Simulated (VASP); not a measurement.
Output of a VASP run:

File OUTCAR:
```
 ion  position               nearest neighbor table
   1  0.274  0.274  0.226-   3 2.67   3 2.67   3 2.84   3 2.84   2 3.03   2 3.18   2 3.18   2 3.18
                             2 3.18   2 3.33
   2  0.750  0.750  0.750-   3 2.75   3 2.75   3 2.75   3 2.75   1 3.03   1 3.18   1 3.18   1 3.18
                             1 3.18   1 3.33
   3  0.000  0.000  0.000-   1 2.67   1 2.67   2 2.75   2 2.75   2 2.75   2 2.75   1 2.84   1 2.84
  LATTYP: Found a face centered cubic cell.
 ALAT       =     6.3557345908
 Subroutine PRICEL returns:
 Original cell was already a primitive cell.
 Subroutine GETGRP returns: Found  4 space group operations
The static configuration has the point symmetry C_2v.
The dynamic configuration has the point symmetry C_2v.
 Subroutine INISYM returns: Found  4 space group operations
 Subroutine IBZKPT returns following result:
 Found     46 irreducible k-points:

 Following reciprocal coordinates:
            Coordinates               Weight
  0.000000  0.000000  0.000000      1.000000
  0.166667  0.000000  0.000000      4.000000
  0.000000  0.000000  0.166667      4.000000
  0.333333  0.000000  0.000000      4.000000
  0.000000  0.000000  0.333333      4.000000
  0.500000  0.000000  0.000000      2.000000
  0.000000  0.000000  0.500000      2.000000
  0.166667  0.166667  0.000000      2.000000
  0.000000  0.166667  0.166667      4.000000
  0.333333  0.166667  0.000000      4.000000
  0.000000  0.333333  0.166667      8.000000
  0.166667  0.000000  0.333333      8.000000
  0.166667  0.166667 -0.166667      4.000000
  0.500000  0.166667  0.000000      4.000000
  0.000000  0.500000  0.166667      8.000000
  0.166667  0.000000  0.500000      8.000000
  0.166667  0.166667 -0.333333      4.000000
 -0.333333  0.166667  0.000000      4.000000
  0.000000 -0.333333  0.166667      8.000000
  0.166667  0.000000 -0.333333      8.000000
  0.166667  0.166667  0.500000      4.000000
 -0.166667  0.166667  0.000000      2.000000
  0.000000 -0.166667  0.166667      8.000000
  0.166667  0.166667  0.333333      2.000000
  0.333333  0.333333  0.000000      2.000000
  0.000000  0.333333  0.333333      4.000000
  0.500000  0.333333  0.000000      4.000000
  0.000000  0.500000  0.333333      8.000000
  0.333333  0.000000  0.500000      8.000000
  0.333333  0.333333 -0.166667      4.000000
 -0.333333  0.333333  0.000000      2.000000
  0.000000 -0.333333  0.333333      8.000000
  0.333333  0.333333 -0.333333      2.000000
  0.500000  0.500000  0.000000      1.000000
  0.000000  0.500000  0.500000      2.000000
  0.500000  0.333333  0.166667      8.000000
  0.166667  0.500000  0.333333      8.000000
  0.333333  0.166667  0.500000      4.000000
  0.166667 -0.333333 -0.166667      4.000000
 -0.333333  0.333333  0.166667      8.000000
   k-points           NKPTS =     46   k-points in BZ     NKDIM =     46   number of bands    NBANDS=     13
   number of dos      NEDOS =    301   number of ions     NIONS =      3
   total plane-waves  NPLWV =  32768
   dimension x,y,z NGX =    32 NGY =   32 NGZ =   32
   dimension x,y,z NGXF=    64 NGYF=   64 NGZF=   64
   ions per type =               2   1
   PREC   = accura    normal or accurate (medium, high low for compatibility)
   ISTART =      0    job   : 0-new  1-cont  2-samecut
   ICHARG =      2    charge: 1-file 2-atom 10-const
   ISPIN  =      1    spin polarized calculation?
   LNONCOLLINEAR =      F non collinear calculations
   LSORBIT =      F    spin-orbit coupling
   INIWAV =      1    electr: 0-lowe 1-rand  2-diag
   ENCUT  =  480.0 eV  35.28 Ry    5.94 a.u.   8.03  8.03  8.03*2*pi/ulx,y,z
   NELM   =    100;   NELMIN=  2; NELMDL= -5     # of ELM steps
   EDIFF  = 0.1E-06   stopping-criterion for ELM
   LREAL  =      F    real-space projection
   NLSPLINE    = F    spline interpolate recip. space projectors
   LMAXMIX     =    4 max onsite mixed and CHGCAR
   VOSKOWN=      0    Vosko Wilk Nusair interpolation
   EDIFFG = 0.1E-05   stopping-criterion for IOM
...
```

OSZICAR:
```
       N       E                     dE             d eps       ncg     rms          rms(c)
DAV:   1     0.770254109630E+02    0.77025E+02   -0.87533E+03  1236   0.222E+03
DAV:   2    -0.102500452108E+00   -0.77128E+02   -0.74902E+02  1241   0.404E+02
DAV:   3    -0.945365152816E+01   -0.93512E+01   -0.90534E+01  1456   0.968E+01
DAV:   4    -0.971026286451E+01   -0.25661E+00   -0.25650E+00  1421   0.172E+01
DAV:   5    -0.971602908990E+01   -0.57662E-02   -0.57660E-02  1450   0.275E+00    0.336E+00
DAV:   6    -0.927142095436E+01    0.44461E+00   -0.58852E-01  1496   0.389E+00    0.173E+00
DAV:   7    -0.917511603760E+01    0.96305E-01   -0.30856E-01  1461   0.396E+00    0.509E-01
DAV:   8    -0.917345881914E+01    0.16572E-02   -0.18716E-02  1476   0.228E+00    0.115E-01
DAV:   9    -0.917307825693E+01    0.38056E-03   -0.20627E-03  1471   0.754E-01    0.374E-02
DAV:  10    -0.917304698578E+01    0.31271E-04   -0.19581E-04  1311   0.120E-01    0.862E-03
DAV:  11    -0.917304975148E+01   -0.27657E-05   -0.16386E-05  1506   0.512E-02    0.663E-03
DAV:  12    -0.917304862470E+01    0.11268E-05   -0.87998E-06  1466   0.271E-02    0.943E-04
DAV:  13    -0.917304855477E+01    0.69932E-07   -0.37623E-07  1311   0.530E-03
   1 F= -.91730486E+01 E0= -.91728326E+01  d E =-.431923E-03
```

### OUTCAR
```
------------------------ aborting loop because EDIFF is reached ----------------------------------------
  FORCE on cell =-STRESS in cart. coord.  units (eV):
  Direction    XX          YY          ZZ          XY          YZ          ZX
  --------------------------------------------------------------------------------------
  Total        0.0576907      0.0576907      0.1881778     -0.2770396      0.0000000      0.0000000
  in kB        1.4400557      1.4400557      4.6972298     -6.9153667      0.0000000      0.0000000
  external PRESSURE =       2.5257804 kB  Pullay stress =       0.0000000 kB
  volume of cell :       64.19
      direct lattice vectors                 reciprocal lattice vectors
     0.000000000  3.177867295  3.177867295    -0.157338225  0.157338225  0.157338225
     3.177867295  0.000000000  3.177867295     0.157338225 -0.157338225  0.157338225
     3.177867295  3.177867295  0.000000000     0.157338225  0.157338225 -0.157338225
 POSITION                                       TOTAL-FORCE (eV/Angst)
 -----------------------------------------------------------------------------------
      1.58893      1.58893      1.73893         0.000000      0.000000     -0.626622
      4.76680      4.76680      4.76680        -0.000000     -0.000000      0.250736
      0.00000      0.00000      0.00000         0.000000      0.000000      0.375886
 -----------------------------------------------------------------------------------
    total drift:                               -0.000000     -0.000000      0.000087
  FREE ENERGIE OF THE ION-ELECTRON SYSTEM (eV)
  ---------------------------------------------------
  free  energy   TOTEN  =        -9.1730485548 eV

  energy  without entropy=       -9.1726166322  energy(sigma->0) =       -9.17283259
```
(Selected blocks of OUTCAR.)

File POSCAR:
```
Mg2Ge
1
    0.0000000000     3.1778672954     3.1778672954
    3.1778672954     0.0000000000     3.1778672954
    3.1778672954     3.1778672954     0.0000000000
Mg Ge
2 1
Direct
  0.2736007338   0.2736007338   0.2263992662
  0.7500000000   0.7500000000   0.7500000000
  0.0000000000   0.0000000000   0.0000000000
```

**Question.** Write an INCAR and KPOINTS that could have produced this output.

**Answer.** One answer among several that fit: the input of the run itself, PBEsol GGA, plane waves, VASP's PBE PAW potentials (set 64).

KPOINTS:
```
K-points
0
gamma
 6 6 6
```

INCAR:
```
SYSTEM = Mg2Ge
PREC = Accurate; ENCUT = 480; LREAL = F
LASPH = T
EDIFF = 1E-7; NELM = 100; ALGO = Normal
LMAXMIX = 4
ISMEAR = 0; SIGMA = 0.05
GGA = PS
ISIF = 2
LWAVE = F; LCHARG = F
```

POTCAR, in this order: Mg Ge_d (PBE.64 set). Program: vasp_std.

The compound is Mg2Ge in the antifluorite structure. This cell was strained or had an atom moved on purpose.
